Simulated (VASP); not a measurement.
OSZICAR of a VASP run on LiI (rock salt):

File OSZICAR:
```
       N       E                     dE             d eps       ncg     rms          rms(c)
DAV:   1     0.394959205639E+02    0.39496E+02   -0.38378E+03   522   0.106E+03
DAV:   2    -0.381818604174E+01   -0.43314E+02   -0.41984E+02   674   0.139E+02
DAV:   3    -0.576763076301E+01   -0.19494E+01   -0.19476E+01   669   0.349E+01
DAV:   4    -0.583455853010E+01   -0.66928E-01   -0.66897E-01   810   0.650E+00
DAV:   5    -0.583522650879E+01   -0.66798E-03   -0.66788E-03   684   0.657E-01    0.216E+00
DAV:   6    -0.582551584543E+01    0.97107E-02   -0.24201E-02   680   0.908E-01    0.140E+00
DAV:   7    -0.582933513366E+01   -0.38193E-02   -0.30497E-02   639   0.113E+00    0.326E-01
DAV:   8    -0.583019934336E+01   -0.86421E-03   -0.37508E-03   608   0.450E-01    0.774E-02
DAV:   9    -0.583020548801E+01   -0.61446E-05   -0.94965E-05   719   0.889E-02    0.722E-02
DAV:  10    -0.583019384512E+01    0.11643E-04   -0.14658E-05   606   0.253E-02    0.452E-02
DAV:  11    -0.583022003439E+01   -0.26189E-04   -0.48835E-05   556   0.571E-02    0.300E-02
DAV:  12    -0.583022134274E+01   -0.13084E-05   -0.15370E-06   737   0.113E-02    0.135E-02
DAV:  13    -0.583022241688E+01   -0.10741E-05   -0.60093E-07   602   0.532E-03    0.353E-03
DAV:  14    -0.583022193993E+01    0.47695E-06   -0.49243E-08   330   0.212E-03    0.823E-04
DAV:  15    -0.583022189518E+01    0.44752E-07   -0.85952E-09   308   0.963E-04
   1 F= -.58302219E+01 E0= -.58302219E+01  d E =-.438533E-22
```

Question: Which electronic solver shows in the log?

Answer: It is blocked Davidson (ALGO = Normal, or the opening steps of other solvers). The INCAR had ALGO = Normal.

Question: Can the final energy be trusted as converged?

Answer: The run converged. It stopped with EDIFF = 1E-7, NELM = 100 (PBE GGA, plane waves, VASP's PBE PAW potentials (set 64)).

The compound is LiI in the rock salt structure. The cell was not relaxed at this level.
